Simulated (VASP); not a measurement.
These are PBE GGA, VASP's PBE PAW potentials (set 64) (plane waves; VASP) values and carry that method's errors.

Input for VASP

POSCAR:
```
GaN
3.2381810
  0.0000000000   0.7071068603   0.7071068603
  0.7071068603   0.0000000000   0.7071068603
  0.7071068603   0.7071068603   0.0000000000
Ga N
1 1
Cartesian
  0.0000000000   0.0000000000   0.0000000000
  0.3535534302   0.3535534302   0.3535534302
```

File KPOINTS:
```
Automatic mesh
0
Gamma
4 4 4
0 0 0
```

INCAR:
```
SYSTEM=GaN
PREC=Normal; ENCUT=500; LREAL=.FALSE.
LASPH=.TRUE.; NBANDS=620
EDIFF=1E-8; NELM=1; ALGO=Exact
ISMEAR=0; SIGMA=0.01
GGA=PE
LWAVE=.TRUE.; LCHARG=.FALSE.
LOPTICS=.TRUE.
```

POTCAR, in this order: Ga_d_GW N_GW_new (PBE.64 set). Program: vasp_std. Read from the step before: WAVECAR.

What VASP printed:

OSZICAR:
```
       N       E                     dE             d eps       ncg     rms          rms(c)
DIA:   1    -0.120818822338E+02   -0.12082E+02    0.00000E+00     0   0.000E+00
   1 F= -.12081882E+02 E0= -.12081882E+02  d E =0.000000E+00
 imaginary and real dielectric function
```

### OUTCAR
```


 plasma frequency squared (from intraband transitions) (eV^2)
  --------------------------------------------------------------------------------------
       0.000       0.000       0.000
       0.000       0.000       0.000
       0.000       0.000       0.000

 plasma frequency squared (from interband transitions, int dw w eps(2)(w)) (eV^2)
  --------------------------------------------------------------------------------------
     870.849       0.000      -0.000       0.000       0.000       0.000
      -0.000      -0.000     870.849       0.000      -0.000       0.000
       0.000      -0.000      -0.000      -0.000     870.849       0.000
```
(Selected blocks of OUTCAR.)

### OUTCAR
```
 val. band max:        5.2570650420   @ k =   0.0000   0.0000   0.0000

 cond. band min:       6.6557218155   @ k =   0.0000   0.0000   0.0000



 k-point     1 :       0.0000    0.0000    0.0000
  band No.  band energies     occupation
      1     -10.2887      2.00000
      2      -8.2469      2.00000
      3      -8.2469      2.00000
      4      -8.2469      2.00000
      5      -7.9774      2.00000
      6      -7.9774      2.00000
      7       5.2569      2.00000
      8       5.2571      2.00000
      9       5.2571      2.00000
     10       6.6557      0.00000
     11      15.2109      0.00000
     12      15.2109      0.00000
     13      15.2109      0.00000
     14      22.2001      0.00000
     15      23.6489      0.00000
     16      23.6490      0.00000
     17      23.6490      0.00000
     18      24.5119      0.00000
     19      24.5119      0.00000
     20      27.3318      0.00000
     21      36.9349      0.00000
     22      36.9350      0.00000
     23      36.9350      0.00000
     24      49.4147      0.00000
     25      49.4148      0.00000
     26      49.4148      0.00000
     27      50.1868      0.00000
     28      50.1868      0.00000
     29      50.1868      0.00000
     30      51.3898      0.00000
     31      51.3898      0.00000
     32      57.1633      0.00000
     33      61.8699      0.00000
     34      61.8700      0.00000
     35      61.8700      0.00000
     36      66.8422      0.00000
     37      68.0046      0.00000
     38      68.0047      0.00000
     39      68.0047      0.00000
     40      69.4251      0.00000
     41      69.4251      0.00000
     42      71.8800      0.00000
     43      71.8800      0.00000
     44      71.8800      0.00000
     45      73.0003      0.00000
     46      73.0003      0.00000
     47      73.0003      0.00000
     48      73.4162      0.00000
     49      73.4162      0.00000
     50      73.4162      0.00000
     51      74.8850      0.00000
     52      74.8850      0.00000
...
```

This step reads the orbitals of the step before and does one exact diagonalisation, to get the many empty bands. It runs no self-consistency cycle of its own.

The compound is GaN in the zinc blende structure, a metastable form; wurtzite is the usual one. This cell is one point of a volume scan, at 1.04 of the reference volume. The k-mesh is coarse (spacing up to 0.59 per Å, 2π included), so the numbers may not be converged in it.
